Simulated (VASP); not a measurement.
# 1T-TiSTe, 2 layers, AB: relaxation and electronic structure, part 2 of 3

Aim: model 1T-TiSTe, 2 layers, AB by a slab and find how far its highest filled level lies below the vacuum.

VASP 6.6.1; r2SCAN, no spin polarisation; plane waves and PAW (Te, Ti, S).

So far. Step 2 (Surface relaxation): The run ended after 7 ionic steps, 0.445 eV below its first step, once the forces on the free atoms met EDIFFG = -0.03.

**3. Vacuum level and density of states**

A static run writes the electrostatic potential without exchange and correlation (LVHAR), which is flat in the vacuum and gives the level to count from. The dipole correction cancels the field that unlike faces would set up across the vacuum.

The input, INCAR:

```
SYSTEM = TiTeS
PREC = Normal
ENCUT = 300
EDIFF = 1E-06
NELM = 120
ISMEAR = -1
SIGMA = 0.05
LREAL = .FALSE.
ALGO = Normal
METAGGA = R2SCAN
LASPH = .TRUE.
NBANDS = 32
LORBIT = 11
LWAVE = .TRUE.
LCHARG = .TRUE.
IDIPOL = 3
LDIPOL = .TRUE.
DIPOL = 0.5 0.5 0.503
LVHAR = .TRUE.
LVACPOTAV = .TRUE.
LELF = .TRUE.
NEDOS = 1500
```

The input, POSCAR:

```
TiTeS
1.0
    3.5800000000      0.0000000000      0.0000000000
   -1.7900000000      3.1003709455      0.0000000000
    0.0000000000      0.0000000000     26.8934986580
Te Ti S
2 2 2
Direct
    0.6666666667      0.3333333333      0.3202821404
    0.0000000000      0.0000000000      0.5633061727
    0.0000000000      0.0000000000      0.3897637378
    0.3333333333      0.6666666667      0.6329160368
    0.3333333333      0.6666666667      0.4351988176
    0.6666666667      0.3333333333      0.6780030583
```

The input, KPOINTS:

```
Automatic mesh
0
Gamma
9 9 1
0 0 0
```

PAW data sets: Te, Ti and S (PBE family, release 64).

On the command line:

```console
$ mpirun -np 2 vasp_std
```

The log of the run:

```text
[banner, memory and clock lines left out]
running    2 mpi-ranks, on    1 nodes
 distrk:  each k-point on    2 cores,    1 groups
 distr:  one band on    1 cores,    2 groups

 POSCAR found type information on POSCAR TeTiS
 POSCAR found :  3 types and       6 ions
 [... a notice as in an earlier step ...]

 LDA part: xc-table for (None), standard interpolation
 POSCAR, INCAR and KPOINTS ok, starting setup
 FFT: planning ... GRIDC
 FFT: planning ... GRID_SOFT
 FFT: planning ... GRID
 WAVECAR not read
 entering main loop
       N       E                     dE             d eps       ncg     rms          rms(c)
DAV:   1     0.108602284613E+03    0.10860E+03   -0.77844E+03   768   0.503E+02
DAV:   2    -0.818557233963E+02   -0.19046E+03   -0.17548E+03   928   0.139E+02
DAV:   3    -0.108596812343E+03   -0.26741E+02   -0.26128E+02   968   0.574E+01
DAV:   4    -0.109471467782E+03   -0.87466E+00   -0.87337E+00  1000   0.122E+01
DAV:   5    -0.109493052590E+03   -0.21585E-01   -0.21583E-01  1112   0.187E+00    0.224E+01
DAV:   6    -0.102348902601E+03    0.71441E+01   -0.12880E+01   976   0.308E+01    0.158E+01
DAV:   7    -0.116975395785E+03   -0.14626E+02   -0.68167E+01  1144   0.494E+01    0.265E+01
DAV:   8    -0.101480440003E+03    0.15495E+02   -0.54860E+01  1184   0.289E+01    0.134E+01
DAV:   9    -0.996366553432E+02    0.18438E+01   -0.44049E+00   992   0.144E+01    0.280E+00
DAV:  10    -0.994827439617E+02    0.15391E+00   -0.76214E-01  1016   0.562E+00    0.215E+00
DAV:  11    -0.994509743886E+02    0.31770E-01   -0.12969E-01   928   0.231E+00    0.127E+00
DAV:  12    -0.994312966634E+02    0.19678E-01   -0.42071E-02   944   0.136E+00    0.642E-01
DAV:  13    -0.994328728546E+02   -0.15762E-02   -0.29909E-02  1112   0.811E-01    0.526E-01
DAV:  14    -0.994327810900E+02    0.91765E-04   -0.25395E-02  1048   0.127E+00    0.357E-01
DAV:  15    -0.994315822904E+02    0.11988E-02   -0.55113E-03   856   0.520E-01    0.171E-01
DAV:  16    -0.994315399391E+02    0.42351E-04   -0.29429E-04   968   0.742E-02    0.158E-01
DAV:  17    -0.994317265783E+02   -0.18664E-03   -0.56169E-05   856   0.519E-02    0.133E-01
DAV:  18    -0.994321532494E+02   -0.42667E-03   -0.26833E-04   864   0.895E-02    0.774E-02
DAV:  19    -0.994323502576E+02   -0.19701E-03   -0.25041E-04  1024   0.841E-02    0.753E-02
DAV:  20    -0.994323769948E+02   -0.26737E-04   -0.68804E-05   864   0.345E-02    0.682E-02
DAV:  21    -0.994324179308E+02   -0.40936E-04   -0.43555E-06   840   0.117E-02    0.585E-02
DAV:  22    -0.994325345731E+02   -0.11664E-03   -0.44491E-05   960   0.363E-02    0.159E-02
DAV:  23    -0.994327654900E+02   -0.23092E-03   -0.84390E-05   864   0.406E-02    0.560E-02
DAV:  24    -0.994327543317E+02    0.11158E-04   -0.13218E-05   880   0.171E-02    0.428E-02
DAV:  25    -0.994327944790E+02   -0.40147E-04   -0.97302E-06   880   0.141E-02    0.117E-02
DAV:  26    -0.994328643986E+02   -0.69920E-04   -0.10937E-05   864   0.171E-02    0.104E-02
DAV:  27    -0.994328773378E+02   -0.12939E-04   -0.27128E-06   840   0.129E-02    0.646E-03
DAV:  28    -0.994328882822E+02   -0.10944E-04   -0.31129E-06   832   0.100E-02    0.511E-03
DAV:  29    -0.994328919073E+02   -0.36252E-05   -0.20056E-06   832   0.599E-03    0.437E-03
DAV:  30    -0.994328944223E+02   -0.25150E-05   -0.46937E-07   720   0.404E-03    0.537E-03
DAV:  31    -0.994328983309E+02   -0.39086E-05   -0.47663E-07   672   0.459E-03    0.408E-03
DAV:  32    -0.994328949841E+02    0.33468E-05   -0.69189E-07   696   0.462E-03    0.327E-03
DAV:  33    -0.994328938844E+02    0.10997E-05   -0.25575E-07   632   0.261E-03    0.204E-03
DAV:  34    -0.994328943095E+02   -0.42511E-06   -0.22363E-07   640   0.291E-03
|                                                                             |
|           W    W    AA    RRRRR   N    N  II  N    N   GGGG   !!!           |
|           W    W   A  A   R    R  NN   N  II  NN   N  G    G  !!!           |
|           W    W  A    A  R    R  N N  N  II  N N  N  G       !!!           |
|           W WW W  AAAAAA  RRRRR   N  N N  II  N  N N  G  GGG   !            |
|           WW  WW  A    A  R   R   N   NN  II  N   NN  G    G                |
|           W    W  A    A  R    R  N    N  II  N    N   GGGG   !!!           |
|                                                                             |
|     Did not find any points to average over, which means that no vacuum     |
|     field-free region was found. Please increase the size of  your cell     |
|     in the dimension of the dipole correction to obtain accurate            |
|     workfunction values.                                                    |
|                                                                             |

   1 F= -.99432894E+02 E0= -.99425825E+02  d E =-.141379E-01
 writing wavefunctions
```

Wall time 2.9 min (2 MPI ranks of AMD EPYC 7R43, shared host); peak memory 0.28 GiB.

From OUTCAR (step 3):

```text
The static configuration has the point symmetry C_3v.

 Found     12 irreducible k-points:

   k-points           NKPTS =     12   k-points in BZ     NKDIM =     12   number of bands    NBANDS=     32

   NELECT =      32.0000    total number of electrons

 dipolmoment           0.000000      0.000000      0.024959 electrons x Angstroem

 E-fermi :  -0.3269

 k-point     1 :       0.0000    0.0000    0.0000
  band No.  band energies     occupation
    ...
      8      -3.7365      2.00000
      9      -3.7281      2.00000
     10      -3.7281      2.00000
     11      -2.8651      2.00000
     12      -2.0307      2.00000
     13      -0.1397      0.04622
     14      -0.1397      0.04622
     15      -0.1344      0.04162
     16      -0.1344      0.04162
     17       0.4995      0.00000
    ...

 k-point     2 :       0.1111    0.0000    0.0000
  band No.  band energies     occupation
    ...
     12      -1.8685      2.00000
     13      -0.9515      1.99999
     14      -0.8991      1.99998
     15      -0.5300      1.96615
     16      -0.5014      1.94074
     17       0.1893      0.00007
     18       0.2313      0.00003
     19       0.8051      0.00000
     20       0.8606      0.00000
     21       1.1218      0.00000
    ...

  Total        0.6485776      0.6485776      0.2572550      0.0000000     -0.0000000      0.0000000
  in kB        3.4811967      3.4811967      1.3807986      0.0000000     -0.0000000      0.0000000
  external PRESSURE =       2.7810640 kB  Pullay stress =       0.0000000 kB

 POSITION                                       TOTAL-FORCE (eV/Angst)
 -----------------------------------------------------------------------------------
      1.79000      1.03346      8.61351         0.000000     -0.000000     -0.023434
      0.00000      0.00000     15.14927         0.000000     -0.000000      0.004782
      0.00000      0.00000     10.48211        -0.000000     -0.000000     -0.012501
     -0.00000      2.06691     17.02133        -0.000000      0.000000      0.018641
     -0.00000      2.06691     11.70402         0.000000     -0.000000     -0.010154
      1.79000      1.03346     18.23387        -0.000000      0.000000      0.022666
 -----------------------------------------------------------------------------------
    total drift:                               -0.000006     -0.000027      0.004216

  FREE ENERGIE OF THE ION-ELECTRON SYSTEM (eV)
  ---------------------------------------------------
  free  energy   TOTEN  =       -99.4328943095 eV

  energy  without entropy=      -99.4187564223  energy(sigma->0) =      -99.42582537

 vacuum level on the upper side and lower side of the slab         4.884         4.477

 total charge
# of ion       s       p       d       tot
------------------------------------------
    1        1.398   2.023   0.039   3.460
    2        1.401   2.014   0.040   3.455
    3        0.419   0.681   2.393   3.493
    4        0.420   0.685   2.394   3.499
    5        1.339   2.427   0.000   3.767
    6        1.339   2.430   0.000   3.768
--------------------------------------------------
tot          6.315  10.260   4.866  21.441

[... 6 parts as in an earlier step ...]

[... 6 further parts left out ...]
```

This step gave:

| Item | Value |
| --- | --- |
| electronic cycles | 34 |
| Fermi energy | -0.3269 eV |
| DOS at the Fermi level | 1.552 states/eV/cell |
| dipole moment | 0, 0, 0.02496 e·Å |
| vacuum levels | 4.884, 4.477 eV |
| work functions of the upper and lower face | 5.211, 4.804 eV |

The density of states has structure finer than the step of the table below, so its rows give means over 0.5 eV, whole bins alone (the curve runs from -12.0 to 7.99 eV). Peaks (eV: height): total -3.38: 14.3, 0.42: 9.07, 1.19: 16.8, 3.07: 11.1; Te s -11.71: 1.78, -11.20: 2.80, -10.84: 2.84; Te p -4.62: 1.33, -2.22: 1.98, -1.74: 2.13, 3.07: 1.29; Ti p -4.67: 0.638, 6.75: 0.864, 7.19: 0.649, 7.55: 0.630; Ti d -3.38: 4.12, 0.42: 6.41, 1.19: 12.6, 3.07: 6.40.

The density of states by energy, zero at the Fermi level; means over each step; values in states/eV/cell:

```
energy (eV)    total     Te s     Te p     Ti p     Ti d      S p
      -11.5     1.86     1.17   0.0180   0.0347   0.0462  0.00144
      -11.0     3.43     2.32   0.0233   0.0655    0.103  0.00241
      -10.5    0.451    0.314  0.00234  0.00865   0.0152   1.1e-4
      -10.0        0   4.5e-6        0        0        0        0
       -9.5        0        0        0        0        0        0
       -9.0        0        0        0        0        0        0
       -8.5        0        0        0        0        0        0
       -8.0        0        0        0        0        0        0
       -7.5        0        0        0        0        0        0
       -7.0        0        0        0        0        0        0
       -6.5        0        0        0        0        0        0
       -6.0   0.0607   2.9e-4  0.00906   3.6e-4  0.00519   0.0110
       -5.5     1.58   0.0105    0.212   0.0185    0.143    0.313
       -5.0     4.95   0.0432    0.452    0.219    0.527     1.26
       -4.5     6.64   0.0798    0.990    0.404    0.718     1.35
       -4.0     4.04   0.0520    0.312    0.202    0.654     1.18
       -3.5     9.75   0.0150    0.642    0.434     2.58     3.13
       -3.0     3.44   0.0255    0.554    0.166    0.636    0.767
       -2.5     3.86   0.0533     1.06    0.174    0.661    0.425
       -2.0     5.22   0.0731     1.52    0.324    0.709    0.633
       -1.5     4.46   0.0433     1.30    0.224    0.870    0.420
       -1.0     1.97  0.00261    0.592    0.113    0.578   0.0892
       -0.5     1.34  0.00767    0.297   0.0365    0.601   0.0539
        0.0     2.01  0.00347   0.0848   0.0257     1.34    0.112
        0.5     6.21   0.0127    0.249   0.0814     4.43    0.283
        1.0     7.85   0.0197    0.588    0.114     5.77    0.246
        1.5     8.44   0.0189    0.595    0.117     6.34    0.290
        2.0     1.29  0.00254   0.0362   0.0438    0.887   0.0882
        2.5     5.43   0.0356    0.262    0.117     3.40    0.437
        3.0     8.44   0.0850    0.941   0.0854     4.86    0.633
        3.5    0.977  0.00370    0.192  0.00563    0.474   0.0940
        4.0  0.00264        0   6.4e-4        0  0.00100   2.7e-4
        4.5    0.181  0.00210  0.00184   7.5e-4  0.00258   9.2e-4
        5.0     1.07   0.0114   0.0161   0.0291   0.0601   0.0139
        5.5     3.11   0.0296   0.0478    0.222    0.140   0.0503
        6.0     4.64   0.0390   0.0684    0.397    0.176    0.102
        6.5     4.35   0.0685    0.103    0.482    0.152   0.0751
        7.0     5.69   0.0760    0.142    0.580    0.215    0.115
        7.5     4.13   0.0426    0.107    0.429    0.217   0.0849
```

Zero at the Fermi level. Planar average of the electrostatic potential against height:

```
height (Å)  planar average of the electrostatic potential (eV)
         0                                                5.01
         1                                                4.81
         2                                                4.81
         3                                                4.80
         4                                                4.80
         5                                                4.80
         6                                                4.77
         7                                                4.12
         8                                               -7.45
         9                                               -13.7
        10                                               -2.71
        11                                               -5.11
        12                                               -8.05
        13                                                4.30
        14                                                2.40
        15                                               -16.9
        16                                               -4.10
        17                                               -3.76
        18                                               -11.2
        19                                                1.45
        20                                                5.07
        21                                                5.21
        22                                                5.21
        23                                                5.21
        24                                                5.21
        25                                                5.21
        26                                                5.21
```

Density of states in the PAW spheres, an atom over height of the layer and energy from the Fermi level.

Ten even steps from '_' (0.00 states/eV) to '@' (2.50 states/eV), each cell a mean:
```
__@@____@@__
__::____::__
________..__
....__....__
....__....__
::::__--::..
--::..::::..
--::..::::__
..__________
..--::..----
..****..****
__::::__::::
..::::..::::
::----::::--
__::::__::::
____________
____________
____________
____________
____________
____________
____________
```
Columns: height of the layer (Å) from 8.6 to 18.2 (not evenly spaced); rows upwards: energy from the Fermi level (eV) from -7.9 to 0.5.

Electrostatic potential energy in the ca plane at fractional y = 0.000, with atoms of Te and Ti within 0.2 Å of it. With pseudopotentials it is smooth inside the atoms' cores, unlike the true potential.

Ten even steps from '0' (-58 eV) to '9' (4 eV), each cell a mean:
```
99999999999999999877667889999984000068999999
99999999999999999987777899999997301489999999
99999999999999988998888999999999877899889999
99999999999999878899999889999999999998888889
99999999999999877899999889999999999998888889
99999999999999888899889999999999988998888899
99999999999999999988778899999998644789999999
99999999999999999987777899999996000179999999
99999999999999999877667789999983000058999999
```
Columns run along c (16.0 Å, from fractional 0.12 to 0.71 of the cell; values clipped at the 3rd and 97th percentile), rows up along a (3.6 Å). Atoms in or near the plane, at fractional coordinates: Te at (0.56, 0.00), Ti at (0.39, 0.00).

Valence density in the ca plane at fractional y = 0.000, with atoms of Te and Ti within 0.2 Å of it. It is the smooth field of the valence electrons, not physical close to the nuclei.

Ten even steps from '0' (-0.3 e/Å³) to '9' (1.0 e/Å³), each cell a mean:
```
22222222222222233336885332222346512554332222
22222222222222333344554333222235656654333333
22222222222223444443334443322233455443334443
22222222222233455443334554322222333333345554
22222222222233455443334554322222333333345665
22222222222233445443334444322223344433334554
22222222222223344443344433222234566543333333
22222222222222333345665332222345644654333322
22222222222222233336996322222346400464322222
```
Columns run along c (16.0 Å, from fractional 0.12 to 0.71 of the cell), rows up along a (3.6 Å). Atoms in or near the plane, at fractional coordinates: Te at (0.56, 0.00), Ti at (0.39, 0.00).

ELF in the ca plane at fractional y = 0.000, with atoms of Te and Ti within 0.2 Å of it. It is the smooth field of the valence electrons, not physical close to the nuclei.

Ten even steps from '0' (0.00) to '9' (0.93), each cell a mean:
```
00000000000000000011221000000000069997678741
00000000000000001234554200133320048998888631
00000000000000124677776311467752015788887412
00000000000000257888887423688874001234553103
00000000000111357898887524688874100112332003
00000000000000136788887412578763003567775212
00000000000000012456665200245531027998888521
00000000000000000123332100011110059998788731
00000000000000000001110000000000179996578741
```
Columns run along c (16.0 Å, from fractional 0.06 to 0.65 of the cell), rows up along a (3.6 Å). Atoms in or near the plane, at fractional coordinates: Te at (0.56, 0.00), Ti at (0.39, 0.00).

The density of states holds every band computed, so its fall toward the upper end of the range is no gap.

The map of layer states is cut here 0.5 eV above the Fermi level, so it leaves out the states above that.

The vacuum level lies 5.21 eV above the Fermi level at the upper face; the two faces differ by 0.41 eV, the step that the slab's dipole of 0.025 e·Å makes.

VASP counts the dipole in electrons times Å, so a positive number points the physical dipole along −c.

The program found no field-free point at its default tolerance, but its printed level agrees with the flat part of the planar average.

On this mesh the fine structure of the density of states is sampling noise, and high empty states may be cut by the number of bands.

[end of part 2 of 3]

[Lines on the potential files, build, host, timing and source positions are cut from VASP's logs without a mark.]

[Logs are printed without paths, hosts, clocks, repeated set-up lines and the standing remarks that a program may print on its own settings, such as how far it seeks lower states.]

[Hosts, paths, dates, database ids (printed as entryN), source tags and the programs' standing remarks are cut or masked in the printed files.]

[In band tables of VASP the shares of atoms and orbitals are scaled to a sum of 1 inside the atoms' spheres.]

[Runs that stopped without an error message from VASP are left out.]
